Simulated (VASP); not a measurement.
All values below come from PBEsol GGA, VASP's PBE PAW potentials (set 64) (plane waves; VASP 6.6.1).

The input files of a VASP run:

File KPOINTS:
```
Automatic
0
G
7 7 7
```

### INCAR
```
NEDOS = 601   # DOS grid
ISMEAR = -5   # tetrahedra, Bloechl
LORBIT = 11   # lm-projected
ISIF = 2   # forces and stress, cell fixed
SYSTEM = CsI
NELM = 100
GGA = PS   # PBEsol
ENCUT = 400   # plane-wave cut-off (eV)
LWAVE = .False.
LCHARG = .True.
LMAXMIX = 4
EDIFF = 1E-7   # SCF stop (eV)
PREC = Accurate
ALGO = Normal
LASPH = .True.
LREAL = .False.   # projection in real space or not
```

### POSCAR
```
CsI
1
    0.0000000000     3.8225135408     3.8225135408
    3.8225135408     0.0000000000     3.8225135408
    3.8225135408     3.8225135408     0.0000000000
Cs I
1 1
Direct
  0.0000000000   0.0000000000   0.0000000000
  0.5000000000   0.5000000000   0.5000000000
```

POTCAR, in this order: Cs_sv I (PBE.64 set). Program: vasp_std.

Unless said otherwise, spin-orbit coupling is left out, though it shifts the bands of the heavy elements here.

Task: Estimate the energy per atom (σ→0), band gap (on the k-mesh).

Result: 
| Quantity | Result |
|---|---|
| energy per atom (σ→0) | -2.884 eV/atom |
| band gap (on the k-mesh) | 3.89 eV |

**OSZICAR**
```
...
DAV:   9    -0.576762486184E+01   -0.14127E-02   -0.18205E-03   584   0.247E-01    0.767E-02
DAV:  10    -0.576782558573E+01   -0.20072E-03   -0.21510E-04   544   0.857E-02    0.171E-02
DAV:  11    -0.576784740223E+01   -0.21816E-04   -0.94243E-05   556   0.532E-02    0.639E-03
DAV:  12    -0.576785102358E+01   -0.36214E-05   -0.78180E-06   576   0.187E-02    0.385E-03
DAV:  13    -0.576785132822E+01   -0.30464E-06   -0.95320E-07   580   0.478E-03    0.157E-03
DAV:  14    -0.576785150373E+01   -0.17551E-06   -0.32385E-07   544   0.325E-03    0.686E-04
DAV:  15    -0.576785149072E+01    0.13012E-07   -0.22601E-08   396   0.837E-04
   1 F= -.57678515E+01 E0= -.57678515E+01  d E =0.000000E+00
```

The structure comes from a computed database's CsI entry (Fm-3m); this is the rock-salt form, whereas CsI at ambient conditions has the CsCl structure (Pm-3m). It was relaxed first, which changed the volume by -6 %.
